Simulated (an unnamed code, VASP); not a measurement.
# SnPt in two plane-wave programs

Wanted: the spread between two codes on one cell, functional and k mesh. The cell is generated by rule, not measured, and may not be a known phase. The cell is taken from a series of runs on this material, whose earlier steps may have relaxed, scaled, displaced or heated it; both programs get it as it stands.

Calculated with the unnamed code; plane waves, with VASP 6.6.1 beside it; PBE.

The structure was built from a prototype and need not be the compound's stable phase.

## 1. The structure

It takes space group Pmma (No. 51, orthorhombic). The conventional cell has a = 4.781 Å, b = 3.381 Å, c = 4.781 Å, α = 90.00°, β = 90.00°, γ = 90.00°. Nearest to Pt lie 8 Sn at 2.84 to 3.02 Å and 2 Pt at 3.09 Å. Nearest to Sn lie 8 Pt at 2.84 to 3.02 Å. Farther neighbours are not listed.

## 2. VASP: relaxation of cell and atoms, PBE

The relaxed volume is the usual yardstick between codes: in a stiff, nearly cubic crystal its relative difference is about their pressure difference at one cell divided by the bulk modulus.

Lines of VASP's logs that name or quote its potential files are left out.

INCAR reads:

```
SYSTEM = SnPt
PREC = Accurate
ENCUT = 500
EDIFF = 1E-07
NELM = 120
ISMEAR = 1
SIGMA = 0.15
LREAL = .FALSE.
ALGO = Normal
GGA = PE
NBANDS = 30
LASPH = .TRUE.
LORBIT = 11
LWAVE = .FALSE.
LCHARG = .FALSE.
ISIF = 3
IBRION = 2
NSW = 80
EDIFFG = -0.005
GGA_COMPAT = .FALSE.
NELMIN = 4
KPAR = 2
```

POSCAR reads:

```
SnPt
1.0
   -3.3808510000      0.0000000000      0.0000000000
    0.0000000000     -3.3808510000     -3.3808510000
    0.0000000000     -3.3808510000      3.3808510000
Pt Sn
2 2
Direct
    0.0000000000      0.5460131192      0.5000001479
    0.0000000000      0.9539870287      0.0000001479
    0.5000000000      0.0236067043      0.5000001479
    0.5000000000      0.4763934435      0.0000001479
```

KPOINTS reads:

```
Automatic mesh
0
Gamma
12 8 8
0 0 0
```

The projector-augmented-wave data sets are Pt and Sn_d (PBE family, release 64).

On the command line:

```console
mpirun -np 2 vasp_std
```

Numbers of over 12 decimals in the logs are rounded to 6 here.

The program printed:

```text
[banner, memory and clock lines left out]
running    2 mpi-ranks, on    1 nodes
 distrk:  each k-point on    1 cores,    2 groups
 distr:  one band on    1 cores,    1 groups

 POSCAR found type information on POSCAR PtSn
 POSCAR found :  2 types and       4 ions
 LDA part: xc-table for (Slater+PW92), standard interpolation
 POSCAR, INCAR and KPOINTS ok, starting setup
 FFT: planning ... GRIDC
 FFT: planning ... GRID_SOFT
 FFT: planning ... GRID
 WAVECAR not read
 entering main loop
       N       E                     dE             d eps       ncg     rms          rms(c)
DAV:   1     0.478751216847E+03    0.47875E+03   -0.22586E+04 11086   0.235E+03
DAV:   2     0.394935483662E+02   -0.43926E+03   -0.42200E+03 10708   0.605E+02
DAV:   3    -0.187041986302E+02   -0.58198E+02   -0.54790E+02 11902   0.173E+02
DAV:   4    -0.211719166312E+02   -0.24677E+01   -0.24346E+01 12152   0.377E+01
DAV:   5    -0.212523574005E+02   -0.80441E-01   -0.80414E-01 14016   0.701E+00    0.968E+00
DAV:   6    -0.208593191381E+02    0.39304E+00   -0.14844E+00 11394   0.820E+00    0.504E+00
DAV:   7    -0.207890546719E+02    0.70264E-01   -0.14935E-01 13578   0.402E+00    0.279E+00
DAV:   8    -0.207696115045E+02    0.19443E-01   -0.58740E-02 12640   0.188E+00    0.340E-01
DAV:   9    -0.207687903749E+02    0.82113E-03   -0.37482E-03 13596   0.721E-01    0.147E-01
DAV:  10    -0.207687181053E+02    0.72270E-04   -0.66974E-04 12324   0.246E-01    0.271E-02
DAV:  11    -0.207687193526E+02   -0.12473E-05   -0.20131E-05 12174   0.363E-02    0.797E-03
DAV:  12    -0.207687202348E+02   -0.88219E-06   -0.26170E-06 13278   0.142E-02    0.271E-03
DAV:  13    -0.207687199222E+02    0.31260E-06   -0.16653E-07  7294   0.362E-03    0.794E-04
DAV:  14    -0.207687199000E+02    0.22143E-07   -0.29618E-08  5910   0.184E-03
   1 F= -.20768720E+02 E0= -.20768246E+02  d E =-.207687E+02
[... from here on, the cycles between the ionic steps are left out ...]
   2 F= -.20774826E+02 E0= -.20774536E+02  d E =-.610610E-02
   3 F= -.20774862E+02 E0= -.20774582E+02  d E =-.614251E-02
  11 F= -.20784661E+02 E0= -.20784476E+02  d E =-.671505E-04
  12 F= -.20784784E+02 E0= -.20784574E+02  d E =-.189816E-03
  13 F= -.20784787E+02 E0= -.20784568E+02  d E =-.192848E-03
  14 F= -.20784816E+02 E0= -.20784595E+02  d E =-.288482E-04
  15 F= -.20784870E+02 E0= -.20784645E+02  d E =-.830194E-04
  16 F= -.20784834E+02 E0= -.20784611E+02  d E =-.469042E-04
  17 F= -.20784879E+02 E0= -.20784653E+02  d E =-.923702E-04
  18 F= -.20784879E+02 E0= -.20784653E+02  d E =-.924002E-04
  19 F= -.20784885E+02 E0= -.20784660E+02  d E =-.560314E-05
 ZBRENT: can't locate minimum, use default step
 trial-energy change:   -0.000006  1 .order   -0.000005   -0.000006   -0.000005
 step:   1.0635(harm=  3.7474)  dis= 0.00062  next Energy=   -20.784919 (dE=-0.394E-04)
 bond charge predicted
       N       E                     dE             d eps       ncg     rms          rms(c)
DAV:   1    -0.207849025064E+02   -0.17607E-04   -0.59794E-03 11030   0.376E-01    0.219E-02
DAV:   2    -0.207849037242E+02   -0.12178E-05   -0.13131E-04 15072   0.995E-02    0.121E-02
DAV:   3    -0.207849003594E+02    0.33647E-05   -0.58638E-06 14886   0.215E-02    0.649E-03
DAV:   4    -0.207848990392E+02    0.13202E-05   -0.21748E-06 14926   0.157E-02    0.143E-03
DAV:   5    -0.207848989627E+02    0.76460E-07   -0.48327E-07  9886   0.557E-03
  20 F= -.20784899E+02 E0= -.20784678E+02  d E =-.196885E-04
 curvature:  -1.35 expect dE=-0.156E-04 dE for cont linesearch -0.720E-05
 trial: gam=-0.17765 g(F)=  0.369E-05 g(S)=  0.788E-05 ort = 0.141E-04 (trialstep = 0.425E+00)
 search vector abs. value=  0.774E-05
 reached required accuracy - stopping structural energy minimisation
```

Hardware: 2 MPI ranks of AMD EPYC 7R43 (Zen 3), shared host.

From OUTCAR (step 2):

```text
ion  position               nearest neighbor table
   1  0.000  0.546  0.500-   3 2.84   3 2.84   4 2.95   4 2.95   4 2.95   4 2.95   3 3.02   3 3.02
                             2 3.09   2 3.09
   2  0.000  0.954  0.000-   4 2.84   4 2.84   3 2.95   3 2.95   3 2.95   3 2.95   4 3.02   4 3.02
                             1 3.09   1 3.09
   3  0.500  0.024  0.500-   1 2.84   1 2.84   2 2.95   2 2.95   2 2.95   2 2.95   1 3.02   1 3.02
                             4 3.23   4 3.23   4 3.54   4 3.54
   4  0.500  0.476  0.000-   2 2.84   2 2.84   1 2.95   1 2.95   1 2.95   1 2.95   2 3.02   2 3.02
                             3 3.23   3 3.23   3 3.54   3 3.54

  LATTYP: Found a simple tetragonal cell.
 ALAT       =     4.7812453366
 C/A-ratio  =     0.7071067812

 Subroutine GETGRP returns: Found  8 space group operations
 (whereof  4 operations were pure point group operations)

The static configuration has the point symmetry C_2v.
 The point group associated with its full space group is D_2h.

 Found    175 irreducible k-points:

   k-points           NKPTS =    175   k-points in BZ     NKDIM =    175   number of bands    NBANDS=     30

   dimension x,y,z NGX =    28 NGY =   36 NGZ =   36
   dimension x,y,z NGXF=    56 NGYF=   72 NGZF=   72

   ENCUT  =  500.0 eV  36.75 Ry    6.06 a.u.   6.16  8.72  8.72*2*pi/ulx,y,z

   NELECT =      48.0000    total number of electrons

 k-points in reciprocal lattice and weights: Automatic mesh
   0.00000000  0.00000000  0.00000000       0.001
   0.08333333  0.00000000  0.00000000       0.003
   0.16666667  0.00000000  0.00000000       0.003
   0.25000000  0.00000000  0.00000000       0.003
   0.33333333  0.00000000  0.00000000       0.003
   0.41666667  0.00000000  0.00000000       0.003
   0.50000000  0.00000000  0.00000000       0.001
   0.00000000  0.12500000  0.00000000       0.003
   0.00000000  0.00000000  0.12500000       0.003
[...]
0.41666667  0.50000000  0.50000000       0.003
   0.50000000  0.50000000  0.50000000       0.001

 average (electrostatic) potential at core
       1 -63.5242       2 -63.5242       3 -96.9233       4 -96.9233

 E-fermi :  10.3191

 k-point     1 :       0.0000    0.0000    0.0000
  band No.  band energies     occupation
    ...
     21       8.2312      2.00000
     22       8.3454      2.00000
     23       8.3762      2.00000
     24       9.9913      2.00841
     25      10.3487      0.67302
     26      12.4911     -0.00000
     27      12.7582     -0.00000
     28      13.0806     -0.00000
     29      14.6135      0.00000
     30      16.8895      0.00000

 k-point     2 :       0.0833    0.0000    0.0000
  band No.  band energies     occupation
    ...
     21       8.0391      2.00000
     22       8.4774      2.00000
     23       8.4810      2.00000
     24       9.9849      2.00716
     25      10.3172      1.02141
     26      12.1066     -0.00000
     27      12.6936     -0.00000
     28      12.9631     -0.00000
     29      15.2077      0.00000
     30      16.3326      0.00000

 k-point     3 :       0.1667    0.0000    0.0000
  band No.  band energies     occupation
    ...
     21       8.5705      2.00000
     22       8.7678      2.00000
     23       8.9130      2.00000
     24       9.7413      2.00000
     25      10.3640      0.51730
     26      10.7133     -0.00128
     27      13.2666     -0.00000
     28      13.5272      0.00000
     29      15.2599      0.00000
     30      15.7827      0.00000

  Total        0.0148908     -0.0146690     -0.0146690      0.0000000     -0.0008393      0.0000000
  in kB        0.3072689     -0.3026920     -0.3026920      0.0000000     -0.0173188      0.0000000
  external PRESSURE =      -0.0993717 kB  Pullay stress =       0.0000000 kB

  energy-cutoff  :      500.00
  volume of cell :       77.64
      direct lattice vectors                 reciprocal lattice vectors
    -3.293537010  0.000000000  0.000000000    -0.303624947  0.000000000  0.000000000
     0.000000000 -3.465760115 -3.465760115     0.000000000 -0.144268496 -0.144268496
     0.000000000 -3.401087988  3.401087988     0.000000000 -0.147011780  0.147011780

 POSITION                                       TOTAL-FORCE (eV/Angst)
 -----------------------------------------------------------------------------------
      0.00000     -3.60307     -0.20198         0.000000     -0.002649     -0.002649
      0.00000     -3.29612     -3.29612         0.000000      0.002649      0.002649
     -1.64677     -1.78927      1.61182         0.000000      0.003480      0.003480
     -1.64677     -1.64415     -1.64415         0.000000     -0.003480     -0.003480
 -----------------------------------------------------------------------------------
    total drift:                               -0.000000      0.000328     -0.000328

  FREE ENERGIE OF THE ION-ELECTRON SYSTEM (eV)
  ---------------------------------------------------
  free  energy   TOTEN  =       -20.7848989627 eV

  energy  without entropy=      -20.7842350562  energy(sigma->0) =      -20.78467766

 reached required accuracy - stopping structural energy minimisation

 total charge
# of ion       s       p       d       tot
------------------------------------------
    1        0.616   0.379   8.208   9.204
    2        0.616   0.379   8.208   9.204
    3        1.191   0.971  10.048  12.210
    4        1.191   0.971  10.048  12.210
--------------------------------------------------
tot          3.615   2.701  36.511  42.827

[... 3 further parts left out ...]
```

The run keeps the 8 symmetry operations of its start, so it cannot find a distortion of lower symmetry.

## 3. The unnamed code: relaxation of cell and atoms, PBE

The unnamed code runs on its default PAW (the set named soft_2) files.

The same cell, functional, mesh and smearing now go to the unnamed code, which takes its cutoff from its data sets.

input.yaml reads:

```yaml
crystal:
  lattice:
    - [-3.3808514485, 0.0, 0.0]
    - [0.0, -3.3808514485, -3.3808514485]
    - [0.0, -3.3808514485, 3.3808514485]
  atoms:
    - { symbol: Pt, position: [0.0, 0.5460131107, 0.5] }
    - { symbol: Pt, position: [0.0, 0.9539868893, 1.0] }
    - { symbol: Sn, position: [0.5, 0.0236066521, 0.5] }
    - { symbol: Sn, position: [0.5, 0.4763933479, 0.0] }
kpoints:
  mp_grid: { grid: [12, 8, 8] }
hamiltonian:
  xc: pbe
scf:
  occupations: { method: methfessel_paxton, width: 0.15 }
output:
  forces: true
  stress: true
  eigenvalues: true
relax:
  adjacent_minimum: "off"
  f_tol: 0.002
  max_steps: 120
  cell: { stress_tol: 0.03 }
```

On the command line:

```console
dft run input.yaml --threads 4 --pin off --max-ram 7168MiB --backend cpu --events-out ev --progress --plain --runs-dir out
```

The program printed:

```text
Engine: dft, x86_64-unknown-linux-gnu
Pseudopotentials: kind: paw
Pseudopotential: Pt, paw, valence charge 18, recommended cutoff 420 eV (normal), Pt.paw
Pseudopotential: Sn, paw, valence charge 14, recommended cutoff 420 eV (normal), Sn.paw
Functional definition: PBE
  parameter kappa = 0.804
  parameter beta = 0.066725
  exchange = pbe_x(kappa = kappa, mu = beta*pi^2/3)
  correlation = pbe_c(beta = beta)
Crystal: 4 atoms, lattice volume = 77.287 Å³
Basis set: ecut = 420 eV, 1507 PW (Γ), exchange–correlation on 48×64×64 points (8 copies of the dense FFT grid, shifted against one another)
Bands: 39, of which v1, the nominal top of the filled ones, is band 32 counted from 1 (31 counted from 0)
Symmetry: 8 space group operations
Space group: Pmma (ITA 51), of the structure as read, at distance tolerance 4.3e-5 Å
k-points: 175 of 768
Non-local potential: Pt, projectors of the file, l = 0: 3, l = 1: 2, l = 2: 2, l = 3: 1
Non-local potential: Sn, projectors of the file, l = 0: 2, l = 1: 2, l = 2: 2, l = 3: 2
PAW form: soft (Blöchl's): semilocal exchange-correlation on the pseudo side does not see the compensation charge
PAW one-centre angular grid: Pt, 590 points (default); XC on 64 Gauss nodes
PAW one-centre angular grid: Sn, 590 points (default); XC on 64 Gauss nodes
Initial density: superposition of atomic densities (neutral atoms: chi_scale 0, normalization atom), corrected by the library's trained network
Initial wavefunctions: pseudopotential atomic-orbital guess
Functional: x = pbe(κ = 0.804, μ = 0.219515), c = pbe(β = 0.066725)
SCF iter   1: F=—  HF=-37095.325723 eV  |F-HF|=—  |Δ(HF+E_count)|=         —  Δρ=3.19e-3  dr2=5.46e-3  ethr=1.77e-3  ⟨swp⟩=6.7  Hψ=27310  notcnv=0
preconditioner: auto → Kerker (q_TF=auto, 2.644 Å⁻¹)  [metal: Δε(μ)=0.015 eV  Ē_g=15.345 eV  σ=0.150 eV  W_gap=0.08  n_scr=30 (ndim 8)  ℏωp=29.3 eV  f_vac=0.000  D(μ)=2.09/eV (n_scr^D=10)]
SCF iter   2: F=—  HF=-37095.325944 eV  |F-HF|=—  |Δ(HF+E_count)|=   2.21e-4  S|Δr|=    0.00e0  Δρ=1.94e-3  dr2=2.05e-3  ethr=8.53e-6  ⟨swp⟩=2.6  Hψ=11951  notcnv=0
SCF iter   3: F=—  HF=-37095.325986 eV  |F-HF|=—  |Δ(HF+E_count)|=   4.19e-5  S|Δr|=    0.00e0  Δρ=3.35e-4  dr2=1.13e-4  ethr=3.20e-6  ⟨swp⟩=2.3  Hψ=8784  notcnv=0
SCF iter   4: F=—  HF=-37095.325958 eV  |F-HF|=—  |Δ(HF+E_count)|=   2.82e-5  S|Δr|=    0.00e0  Δρ=1.21e-4  dr2=1.27e-5  ethr=1.76e-7  ⟨swp⟩=2.5  Hψ=10153  notcnv=0
SCF iter   5: F=—  HF=-37095.325955 eV  |F-HF|=—  |Δ(HF+E_count)|=   2.47e-6  S|Δr|=    0.00e0  Δρ=2.21e-5  dr2=3.54e-7  ethr=1.98e-8  ⟨swp⟩=2.2  Hψ=9742  notcnv=0
SCF iter   6: F=-37095.325955 eV  HF=-37095.325955 eV  |F-HF|=6.54e-9  |Δ(HF+E_count)|=   5.61e-8  S|Δr|=    0.00e0  Δρ=4.86e-6  dr2=1.95e-8  ethr=1.56e-10  ⟨swp⟩=8.5  Hψ=29542  notcnv=0
SCF 1 converged in 6 iterations: F = -37095.325955 eV  dr2 = 1.95e-8
  greatest PAW one-centre occupation: 1.000 electrons in one spin orbital (limit 2), on the Pt atom at site 1 (counted from 0), in its partial waves of l = 0
relax step   1: F+E_penalty+E_count = -37095.32595525 eV  Δ(F+E_penalty+E_count) = +0.000e0 eV  max|allowed force component| = 8.097e-3 eV/Å  Δτ_max = 0.0000 Å  P = +0.774 GPa  Ω = 77.287 Å³  (6 SCF iters, dr2 threshold 1.00e-7 eV, accepted)
[...]
relax step  11: F+E_penalty+E_count = -37095.34201714 eV  Δ(F+E_penalty+E_count) = +4.805e-6 eV  max|allowed force component| = 7.381e-4 eV/Å  Δτ_max = 0.0011 Å  P = +0.000 GPa  Ω = 77.785 Å³  energy of the carried Pulay correction = -2.365e-4 eV  (7 SCF iters, accepted)
[...]
relax step  12: F+E_penalty+E_count = -37095.34202527 eV  Δ(F+E_penalty+E_count) = -8.130e-6 eV  max|allowed force component| = 2.464e-4 eV/Å  Δτ_max = 0.0010 Å  P = +0.006 GPa  Ω = 77.771 Å³  energy of the carried Pulay correction = -2.298e-4 eV  (7 SCF iters, accepted)
[...]
relax step  13: F+E_penalty+E_count = -37095.34233566 eV  Δ(F+E_penalty+E_count) = -3.104e-4 eV  max|allowed force component| = 9.127e-5 eV/Å  Δτ_max = 0.0000 Å  P = +0.003 GPa  Ω = 77.771 Å³  stress off target by 1.22e-2 GPa  SCF on the basis re-selected at this cell (its energy is not comparable with the rows above)  (5 SCF iters)
basis re-selected at this cell: Δ(F+E_penalty+E_count) = -3.104e-4 eV, ΔP = -0.002 GPa vs the last step (what re-selecting the basis moved, of the pressure what is left beyond the Pulay correction that the steps carried, after the strain that the cell walked since its last selection, with what the two solves' SCF thresholds leave and, on support functions, any second-order correction that the steps lacked; it is no measure of the basis error at this ecutwfc). The dense FFT grid was sized anew with the basis: this SCF ran on 24×36×32 points, the steps before it on 24×32×32, so part of this shift can come from that change (see relax.cell in the input reference). [rest of the remark cut]
SCF converged after 5 iterations
Stability not checked: this state was not tested for a lower state beside it, because cold or Methfessel-Paxton smearing, or corrected tetrahedra, fill the levels in a way that the test cannot read (fill_not_monotonic; see scf.lower_state_search)
Free energy (F): -37095.342336 eV
Harris-Foulkes:  -37095.342336 eV  (|F-HF|=7.28e-12)
Internal energy: -37095.342287 eV  (E = F + TS)
E sigma→0 (E₀):  -37095.342323 eV
Entropy (-TS):   -0.000049 eV (-0.012 meV/atom)
Fermi energy:    16.941077 eV
--- Per-component energies (eV) ---
  E_band       = -478.313734
  E_kinetic    = 1653.322674
  E_local      = -4922.805430  (includes V_loc(G=0)·N_el)
  E_nonlocal   = 338.024966
  E_hartree    = 2272.897974
  E_xc         = -1289.035362
  E_vxc        = -798.414635  (∫ρ·V_xc dr)
  E_paw        = -27184.949790  (= ΣΔE_a)
  E_vpaw       = -1294.237613  (= ΣTr[D̂ρ^β])
  E_aug_tail   = 0.000394  (compensation charges beyond the density's cutoff)
  E_ewald      = -7962.797712
  E_smearing   = -0.000049  (= −TS)
  E_closure    = 0.000000  (closes the sum)
  Σ components = -37095.342336   (vs F -37095.342336, Δ=0.00e0)
--- Forces (eV/Å), atoms counted from 1 ---
  atom   1  Pt    -0.00000000     0.00009127     0.00009127
  atom   2  Pt     0.00000000    -0.00009127    -0.00009127
  atom   3  Sn     0.00000000    -0.00002171    -0.00002171
  atom   4  Sn     0.00000000     0.00002171     0.00002171
  max |Σ_I F_I| component: 0.00e0 eV/Å
--- Stress (GPa, compression-positive) ---
       -0.002239       0.000000       0.000000
        0.000000       0.006236       0.005988
        0.000000       0.005988       0.006236
  P = ⅓ Tr σ = 0.0034 GPa (0.034 kbar)
--- Band table (eV; the first three rows and the last of 175) ---
  k-point 0: bands = [... 28 lower, 14.8406, 14.9803, 15.0018, 16.5822, 17.0295, 19.1706, 19.3958, 19.6428, ... 3 higher]
  k-point 1: bands = [... 28 lower, 14.7613, 14.7987, 15.0995, 16.5681, 17.6477, 18.7113, 19.0369, 19.8933, ... 3 higher]
  k-point 2: bands = [... 28 lower, 14.6224, 14.7302, 15.3125, 16.5051, 17.9670, 18.1722, 19.6640, 20.5589, ... 3 higher]
  k-point 174: bands = [... 28 lower, 14.3833, 14.3833, 15.6058, 15.6058, 16.9195, 16.9195, 17.3908, 17.3908, ... 3 higher]
--- Relaxed structure (12 steps of the walk, 11 accepted, 1 SCFs on fresh bases) ---
  F+E_penalty+E_count = -37095.34233566 eV   max|allowed force component| = 9.127e-5 eV/Å   (the final SCF, on the basis selected at the relaxed cell)
  cell:  # Å, volume = 77.7711 Å³
    - [-3.302946, 0, 0]
    - [0, -3.479774, -3.479774]
    - [0, -3.383265, 3.383265]
  atoms:
    - { symbol: Pt, position: [0, 0.549520, 0.5] }
    - { symbol: Pt, position: [0, 0.950480, 1.000000] }
    - { symbol: Sn, position: [0.500000, 0.024766, 0.500000] }
    - { symbol: Sn, position: [0.500000, 0.475234, 0.0] }
```

Elapsed: 94 s, on 4 threads of Intel Xeon Platinum 8259CL at 2.50GHz (Skylake/Cascade Lake), shared host.

Reading the cycles: dr2 is the Hartree energy of the density residual (eV), the measure of convergence; HF is the Harris–Foulkes estimate of the energy, which meets the free energy F at convergence.

## 4. Comparison

Known differences besides the potentials themselves: the data sets hold 64 valence electrons in the unnamed code (on its default PAW (the set named soft_2) files) and 48 in VASP; the cutoff is 420 eV in the unnamed code and 500 eV in VASP; the unnamed code adds a Pulay correction to the stress that steers its cell, VASP none. Total energies have different zeros and are not compared.

Both answers:

```csv
quantity,unnamed code,VASP,difference
volume (Å³),77.77,77.64,+0.16 %
"edge a after relaxation, in the typed setting (Å)",3.303,3.293,+0.29 %
"edge b after relaxation, in the typed setting (Å)",4.921,4.901,+0.40 %
"edge c after relaxation, in the typed setting (Å)",4.785,4.810,-0.52 %
```

## 5. Summary of results

| Property | Result |
| --- | --- |
| difference in edge c after relaxation, in the typed setting (relaxation of cell and atoms, PBE) | -0.52 % |

What this shows: The difference in edge c after relaxation, in the typed setting is -0.52 % (relaxation of cell and atoms, PBE), within the 1.2 % picked in this series as the mark of a large difference, as far as the stopping tolerances let one tell. The data sets hold unlike numbers of valence electrons (64 in the unnamed code and 48 in VASP), so part of the differences may come from the potentials. How closely two codes agree says nothing of how well the functional describes the real material.

[Lines on the potential files, build, host, timing and source positions are cut from VASP's logs without a mark.]

[Logs are printed without paths, hosts, clocks, repeated set-up lines and the standing remarks that a program may print on its own settings, such as how far it seeks lower states.]

[Hosts, paths, dates, database ids (printed as entryN), source tags and the programs' standing remarks are cut or masked in the printed files.]

[VASP runs that did not converge can be left out without a line of their own.]
